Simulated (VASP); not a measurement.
OSZICAR of a VASP run on YN (rock salt):

OSZICAR:
```
       N       E                     dE             d eps       ncg     rms          rms(c)
DAV:   1     0.591558794375E+02    0.59156E+02   -0.86647E+03   840   0.133E+03
DAV:   2    -0.149043177500E+02   -0.74060E+02   -0.68510E+02  1092   0.250E+02
DAV:   3    -0.188547798585E+02   -0.39505E+01   -0.39201E+01  1140   0.508E+01
DAV:   4    -0.189948669856E+02   -0.14009E+00   -0.14003E+00  1112   0.901E+00
DAV:   5    -0.189975444614E+02   -0.26775E-02   -0.26772E-02  1108   0.103E+00    0.237E+01
DAV:   6    -0.142831526859E+02    0.47144E+01   -0.28038E+01  1016   0.345E+01    0.273E+01
DAV:   7    -0.139800857482E+02    0.30307E+00   -0.23640E+00  1044   0.113E+01    0.215E+01
DAV:   8    -0.139732981244E+02    0.67876E-02   -0.45454E-01  1000   0.637E+00    0.809E+00
DAV:   9    -0.139567106453E+02    0.16587E-01   -0.58678E-02  1008   0.216E+00    0.603E-01
DAV:  10    -0.139571708000E+02   -0.46015E-03   -0.96804E-04  1084   0.285E-01    0.601E-01
DAV:  11    -0.139582158110E+02   -0.10450E-02   -0.18149E-03   856   0.494E-01    0.868E-02
DAV:  12    -0.139582414565E+02   -0.25645E-04   -0.21888E-04   984   0.135E-01    0.142E-01
DAV:  13    -0.139582467577E+02   -0.53012E-05   -0.11444E-05  1004   0.321E-02    0.335E-02
DAV:  14    -0.139582500627E+02   -0.33050E-05   -0.64875E-06   912   0.247E-02    0.641E-03
DAV:  15    -0.139582508170E+02   -0.75434E-06   -0.94744E-07   980   0.876E-03    0.361E-03
DAV:  16    -0.139582511426E+02   -0.32561E-06   -0.19833E-07   924   0.374E-03    0.494E-04
DAV:  17    -0.139582511494E+02   -0.67369E-08   -0.73677E-09   456   0.833E-04
   1 F= -.13958251E+02 E0= -.13958251E+02  d E =-.227493E-15
```

Which electronic solver shows in the log?

It is blocked Davidson (ALGO = Normal, or the opening steps of other solvers). The INCAR had ALGO = Normal.

Can the final energy be trusted as converged?

The run converged. It stopped with EDIFF = 1E-7, NELM = 100 (vdW-DF2, plane waves, VASP's PBE PAW potentials (set 64)).

The compound is YN in the rock salt structure. This cell is one point of a volume scan, at 1.06 of the reference volume.
